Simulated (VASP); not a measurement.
Computed with HSE06 screened hybrid (exact exchange on a k-mesh reduced by 3x3x1), VASP's PBE PAW potentials (set 64) (plane waves; VASP 6.6.1).

VASP ran on this input.

POSCAR:
```
PtSe2, 3 layers
1
    3.7486632987    -0.0000000000     0.0000000000
   -1.8743316494     3.2464376752     0.0000000000
   -0.0000000000    -0.0000000000    28.4652339584
Se Pt
6 3
Direct
  0.6666670000   0.3333330000   0.2819138780
  0.3333330000   0.6666670000   0.3730669933
  0.6666670000   0.3333330000   0.4546474536
  0.3333330000   0.6666670000   0.5453525464
  0.6666670000   0.3333330000   0.6269330067
  0.3333330000   0.6666670000   0.7180861220
  0.0000000000   0.0000000000   0.3280084570
  0.0000000000   0.0000000000   0.5000000000
  0.0000000000   0.0000000000   0.6719915430
```

**KPOINTS**
```
Automatic mesh
0
Gamma
12 12 1
0 0 0
```

### INCAR
```
SYSTEM  =  PtSe2, 3 layers
PREC  =  Normal; ENCUT  =  400; LREAL  =  F
LASPH  =  T; ISYM  =  3; SYMPREC  =  1E-4
EDIFF  =  1E-5; NELM  =  50; NELMIN  =  4
ALGO  =  Normal; LMAXMIX  =  6
ISMEAR  =  0; SIGMA  =  0.05
GGA  =  PE; LHFCALC  =  T; AEXX  =  0.25
HFSCREEN  =  0.2; PRECFOCK  =  Fast
ISIF  =  0
LWAVE  =  F; LCHARG  =  F; LVHAR  =  T
NKREDX  =  3; NKREDY  =  3
```

POTCAR, in this order: Se Pt (PBE.64 set). Program: vasp_std. Read from the step before: WAVECAR.

Exact exchange is summed on a reduced mesh (NKRED).

### Question
Predict the energy per atom (σ→0), largest force.

### Answer

```
Quantity                       Result
---------------------  --------------
energy per atom (σ→0)  -5.746 eV/atom
largest force              0.515 eV/Å
```

### OSZICAR
```
...
DAV:   3    -0.517142163668E+02    0.11436E-02   -0.12272E-02  1720   0.489E-01    0.130E+00
DAV:   4    -0.517124387246E+02    0.17776E-02   -0.31050E-03  1760   0.340E-01    0.731E-01
DAV:   5    -0.517120624284E+02    0.37630E-03   -0.53967E-04  1784   0.108E-01    0.408E-01
DAV:   6    -0.517119054534E+02    0.15698E-03   -0.15084E-04  1776   0.734E-02    0.228E-01
DAV:   7    -0.517118645357E+02    0.40918E-04   -0.36401E-05  1456   0.283E-02    0.129E-01
DAV:   8    -0.517118513815E+02    0.13154E-04   -0.76032E-06  1152   0.154E-02    0.748E-02
DAV:   9    -0.517118482870E+02    0.30945E-05   -0.33476E-06  1128   0.101E-02
   1 F= -.51711848E+02 E0= -.51711848E+02  d E =-.450178E-06
```

The cell is a sheet with vacuum, built from PtSe2 (1T layered). The cell's shape comes from a PBE relaxation.
